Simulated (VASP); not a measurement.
# LiB3 (Pm-3m) in VASP: single point with PBEsol

Aim: the single point of LiB3 with PBEsol.

Everything below comes from runs of VASP 6.6.1. Logs are shortened: lines on timing, memory, paths and dates and some standing lists are left out, and cuts for length are marked.

## Step 1: The cell of the first run

The structure is cubic, space group Pm-3m (No. 221). Conventional cell: a = 2.931 Å, b = 2.931 Å, c = 2.931 Å, α = 90.00°, β = 90.00°, γ = 90.00°. Li (site symmetry m-3m) has 12 B at 2.07 Å within 2.7 Å. B (site symmetry 4/mmm) has 4 Li at 2.07 Å and 8 B at 2.07 Å within 2.7 Å.

## Step 2: Single point, PBEsol

The input, INCAR:

```
SYSTEM = LiB3
  PREC = Accurate
  ENCUT = 750
  EDIFF = 1E-6
  ISMEAR = 1
  SIGMA = 0.05
  LREAL = .False.
  LASPH = .True.
  NELM = 120
  ALGO = Normal
  ISIF = 2
  LWAVE = .False.
  LCHARG = .False.
  GGA = PS
  NBANDS = 14
  GGA_COMPAT = .False.
```

The input, KPOINTS:

```
regular mesh
0
Gamma
  8 8 8
  0 0 0
```

The input, POSCAR:

```
LiB3
1.0
    2.9310349793      0.0000000000      0.0000000000
    0.0000000000      2.9310349793      0.0000000000
    0.0000000000      0.0000000000      2.9310349793
Li B
1 3
Direct
    0.0000000000      0.0000000000      0.0000000000
    0.0000000000      0.5000000000      0.5000000000
    0.5000000000      0.0000000000      0.5000000000
    0.5000000000      0.5000000000      0.0000000000
```

Potentials or basis: VASP PAW PBE potentials, release 64 (Li_sv, B).

Run with:

```bash
$ cat potpaw_PBE.64/Li_sv/POTCAR potpaw_PBE.64/B/POTCAR > POTCAR
$ mpirun -np 1 vasp_std > vasp.out
```

OUTCAR:

```text
SYSTEM = LiB3
   PREC = Accurate
   ENCUT = 750
   EDIFF = 1E-6
   ISMEAR = 1
   LREAL = .False.
   LASPH = .True.
   NELM = 120
   ISIF = 2
   GGA = PS

 ion  position               nearest neighbor table
   1  0.000  0.000  0.000-   2 2.07   3 2.07   4 2.07   2 2.07   3 2.07   2 2.07   4 2.07   2 2.07
                             3 2.07   4 2.07   3 2.07   4 2.07
   2  0.000  0.500  0.500-   1 2.07   3 2.07   4 2.07   1 2.07   4 2.07   1 2.07   3 2.07   1 2.07
                             3 2.07   4 2.07   4 2.07   3 2.07
   3  0.500  0.000  0.500-   1 2.07   2 2.07   4 2.07   1 2.07   4 2.07   2 2.07   4 2.07   4 2.07
                             1 2.07   2 2.07   1 2.07   2 2.07
   4  0.500  0.500  0.000-   1 2.07   2 2.07   3 2.07   2 2.07   3 2.07   1 2.07   3 2.07   3 2.07
                             1 2.07   2 2.07   2 2.07   1 2.07

  LATTYP: Found a simple cubic cell.
 ALAT       =     2.9310349793

  Lattice vectors:

 A1 = (   2.9310349793,   0.0000000000,   0.0000000000)
 A2 = (   0.0000000000,   2.9310349793,   0.0000000000)
 A3 = (   0.0000000000,   0.0000000000,   2.9310349793)

Analysis of symmetry for initial positions (statically):
=====================================================================
 Subroutine PRICEL returns:
 Original cell was already a primitive cell.

 Routine SETGRP: Setting up the symmetry group for a
 simple cubic supercell.

 Subroutine GETGRP returns: Found 48 space group operations
 (whereof 48 operations were pure point group operations)
 out of a pool of 48 trial point group operations.

The static configuration has the point symmetry O_h .

Analysis of symmetry for dynamics (positions and initial velocities):
=====================================================================
 Subroutine PRICEL returns:
 Original cell was already a primitive cell.

 Routine SETGRP: Setting up the symmetry group for a
 simple cubic supercell.

 Subroutine GETGRP returns: Found 48 space group operations
 (whereof 48 operations were pure point group operations)
 out of a pool of 48 trial point group operations.

The dynamic configuration has the point symmetry O_h .

 Subroutine INISYM returns: Found 48 space group operations
 (whereof 48 operations are pure point group operations),
 and found     1 'primitive' translations

----------------------------------------------------------------------------------------

                                     Primitive cell

  volume of cell :      25.1804

  direct lattice vectors                    reciprocal lattice vectors
     2.931034979  0.000000000  0.000000000     0.341176413  0.000000000  0.000000000
     0.000000000  2.931034979  0.000000000     0.000000000  0.341176413  0.000000000
     0.000000000  0.000000000  2.931034979     0.000000000  0.000000000  0.341176413

  length of vectors
     2.931034979  2.931034979  2.931034979     0.341176413  0.341176413  0.341176413

  position of ions in fractional coordinates (direct lattice)
     0.000000000  0.000000000  0.000000000
     0.000000000  0.500000000  0.500000000
     0.500000000  0.000000000  0.500000000
     0.500000000  0.500000000  0.000000000

  ion indices of the primitive-cell ions
   primitive index   ion index
                 1           1
                 2           2
                 3           3
                 4           4

----------------------------------------------------------------------------------------

 KPOINTS: regular mesh

Automatic generation of k-mesh.
 Grid dimensions read from file:
 generate k-points for:    8    8    8

 Generating k-lattice:

  Cartesian coordinates                     Fractional coordinates (reciprocal lattice)
     0.042647052  0.000000000  0.000000000     0.125000000  0.000000000  0.000000000
     0.000000000  0.042647052  0.000000000     0.000000000  0.125000000  0.000000000
     0.000000000  0.000000000  0.042647052     0.000000000  0.000000000  0.125000000

  Length of vectors
     0.042647052  0.042647052  0.042647052

  Shift w.r.t. Gamma in fractional coordinates (k-lattice)
     0.000000000  0.000000000  0.000000000

 Subroutine IBZKPT returns following result:
 ===========================================

 Found     35 irreducible k-points:

 Following reciprocal coordinates:
            Coordinates               Weight
  0.000000  0.000000  0.000000      1.000000
  0.125000  0.000000  0.000000      6.000000
  0.250000  0.000000  0.000000      6.000000
  0.375000  0.000000  0.000000      6.000000
  0.500000  0.000000  0.000000      3.000000
  0.125000  0.125000  0.000000     12.000000
[... 16 lines left out ...]
  0.375000  0.375000  0.125000     24.000000
  0.500000  0.375000  0.125000     24.000000
 [... further k-points ...]
   k-points           NKPTS =     35   k-points in BZ     NKDIM =     35   number of bands    NBANDS=     14
   number of dos      NEDOS =    301   number of ions     NIONS =      4
   total plane-waves  NPLWV =  21952
   dimension x,y,z NGX =    28 NGY =   28 NGZ =   28
   dimension x,y,z NGXF=    56 NGYF=   56 NGZF=   56
   ions per type =               1   3
   NGX,Y,Z   is equivalent  to a cutoff of  15.88, 15.88, 15.88 a.u.
   NGXF,Y,Z  is equivalent  to a cutoff of  31.76, 31.76, 31.76 a.u.
 SYSTEM =  LiB3
   PREC   = accura    normal or accurate (medium, high low for compatibility)
   ISTART =      0    job   : 0-new  1-cont  2-samecut
   ICHARG =      2    charge: 1-file 2-atom 10-const
   ISPIN  =      1    spin polarized calculation?
   LNONCOLLINEAR =      F non collinear calculations
   LSORBIT =      F    spin-orbit coupling
   LASPH  =      T    aspherical Exc in radial PAW
   ENCUT  =  750.0 eV  55.12 Ry    7.42 a.u.   6.54  6.54  6.54*2*pi/ulx,y,z
   NELM   =    120;   NELMIN=  2; NELMDL= -5     # of ELM steps
   EDIFF  = 0.1E-05   stopping-criterion for ELM
   LREAL  =      F    real-space projection
[... 7 lines left out ...]
   TEBEG  =    0.0;   TEEND  =   0.0 temperature during run
   PSTRESS=    0.0 pullay stress
   NELECT =      12.0000    total number of electrons
   NUPDOWN=      -1.0000    fix difference up-down
   EMIN   =  10.00;   EMAX   =-10.00  energy-range for DOS
   EFERMI =   0.00;   METHOD = LEGACY
   ISMEAR =     1;   SIGMA  =   0.05  broadening in eV -4-tet -1-fermi 0-gaus
   EFERMI_NEDOS =   21; number of points for ismear=-14 and -15
   IALGO  =     38    algorithm
   IMIX   =      4    mixing-type and parameters
     AMIX     =   0.40;   BMIX     =  1.00
     AMIX_MAG =   1.60;   BMIX_MAG =  1.00
  volume/ion in A,a.u.               =       6.30        42.48
  Fermi-wavevector in a.u.,A,eV,Ry     =   1.278736  2.416461 22.247783  1.635166
  Thomas-Fermi vector in A             =   2.411262
   LORBIT       =      0    0 simple, 1 ext, 2 COOP (PROOUT), +10 PAW based schemes
   GGA     = PS    functional components
   LHFCALC =     F    Hartree Fock is set to
   AEXX    =    0.0000 exact exchange contribution
   IVDW    =     0    specifies the selected vdW correction
   LEPSILON=     F    determine dielectric tensor
   LRPA    =     F    only Hartree local field effects (RPA)
 non-spin polarized calculation
 Methfessel and Paxton  Order N= 1 SIGMA  =   0.05
  energy-cutoff  :      750.00
  volume of cell :       25.18
 maximum number of plane-waves:      1208
 NGX is ok and might be reduce to    28
   NGX = 13   NGY = 13   NGZ = 13

 number of electron      12.0000001 magnetization

 Free energy of the ion-electron system (eV)
  ---------------------------------------------------
  ext. energy  EPLUGINS =         0.00000000
  ---------------------------------------------------
  free energy    TOTEN  =       -20.10462207 eV

  energy without entropy =      -20.10409733  energy(sigma->0) =      -20.10444716

 E-fermi :   7.9732     XC(G=0): -12.2713

 val. band max:        7.9603918332   @ k =   0.3750   0.2500   0.2500
 cond. band min:       8.1027618107   @ k =   0.2500   0.2500   0.1250
 fundamental gap:      0.1423699775
 Fermi energy:         7.9731836289

 k-point     1 :       0.0000    0.0000    0.0000
  band No.  band energies     occupation
      1     -36.7782      2.00000
      2      -7.0956      2.00000
      3       3.6303      2.00000
      4       3.6303      2.00000
      5       3.6303      2.00000
      6       9.1850      0.00000
      7       9.1850      0.00000
      8      15.0403      0.00000
      9      15.0403      0.00000
     10      15.0403      0.00000
     11      15.5706      0.00000
     12      18.5021      0.00000
     13      18.5021      0.00000
     14      18.5021      0.00000

 k-point     2 :       0.1250    0.0000    0.0000
  band No.  band energies     occupation
      1     -36.7751      2.00000
      2      -6.9203      2.00000
      3       2.3943      2.00000
      4       3.8728      2.00000
      5       3.8728      2.00000
      6       9.2675      0.00000
      7      10.2964      0.00000
      8      14.3794      0.00000
      9      14.3794      0.00000
     10      14.7365      0.00000
     11      15.6974      0.00000
     12      17.9609      0.00000
     13      17.9609      0.00000
     14      18.9057      0.00000
[... 343 lines left out ...]
      1     -36.7401      2.00000
      2      -3.7364      2.00000
      3      -0.3161      2.00000
      4       0.3464      2.00000
      5       3.4620      2.00000
      6       6.7618      2.00000
      7       9.6616      0.00000
      8      11.3856      0.00000
      9      14.8558      0.00000
     10      16.7204      0.00000
     11      17.5496      0.00000
     12      18.5510      0.00000
     13      18.9576      0.00000
     14      20.4669      0.00000

 k-point    24 :       0.5000    0.3750    0.1250
  band No.  band energies     occupation
      1     -36.7371      2.00000
      2      -2.9874      2.00000
      3      -1.1724      2.00000
      4       0.6372      2.00000
      5       2.6257      2.00000
      6       7.4377      2.00000
      7       9.0974      0.00000
      8      11.0214      0.00000
      9      15.3504      0.00000
     10      16.4323      0.00000
     11      17.5742      0.00000
     12      17.8511      0.00000
     13      19.9022      0.00000
     14      20.6205      0.00000

 [... further k-points ...]

------------------------ aborting loop because EDIFF is reached ----------------------------------------

  FORCE on cell =-STRESS in cart. coord.  units (eV):
  Direction    XX          YY          ZZ          XY          YZ          ZX
  --------------------------------------------------------------------------------------
  -------------------------------------------------------------------------------------
  Total        0.1060406      0.1060406      0.1060406     -0.0000000      0.0000000      0.0000000
  in kB        6.7471397      6.7471397      6.7471397     -0.0000000      0.0000000      0.0000000
  external PRESSURE =       6.7471397 kB  Pullay stress =       0.0000000 kB

 VOLUME and BASIS-vectors are now :
 -----------------------------------------------------------------------------
  energy-cutoff  :      750.00
  volume of cell :       25.18
      direct lattice vectors                 reciprocal lattice vectors
     2.931034979  0.000000000  0.000000000     0.341176413  0.000000000  0.000000000
     0.000000000  2.931034979  0.000000000     0.000000000  0.341176413  0.000000000
     0.000000000  0.000000000  2.931034979     0.000000000  0.000000000  0.341176413

 POSITION                                       TOTAL-FORCE (eV/Angst)
 -----------------------------------------------------------------------------------
      0.00000      0.00000      0.00000         0.000000      0.000000      0.000000
      0.00000      1.46552      1.46552         0.000000      0.000000      0.000000
      1.46552      0.00000      1.46552         0.000000      0.000000      0.000000
      1.46552      1.46552      0.00000         0.000000      0.000000      0.000000
 -----------------------------------------------------------------------------------
    total drift:                               -0.000000      0.000000      0.000000

  FREE ENERGIE OF THE ION-ELECTRON SYSTEM (eV)
  ---------------------------------------------------
  free  energy   TOTEN  =       -20.1046220696 eV

  energy  without entropy=      -20.1040973314  energy(sigma->0) =      -20.10444716
```

Wall time 16 s (1 thread of Intel Xeon (Emerald Rapids), shared host); peak memory 0.15 GiB.

Results:

```yaml
Free_energy: -20.1046 eV
Pressure: 0.7 GPa
Band_gap_on_the_k_mesh: zero (bands 6 and 7 overlap by 7.09 eV)
```

Caveat: the PAW data sets were made with another functional, which shifts forces and pressure a little.

The gap in the log of VASP goes by the Fermi energy; the results here count the filled bands.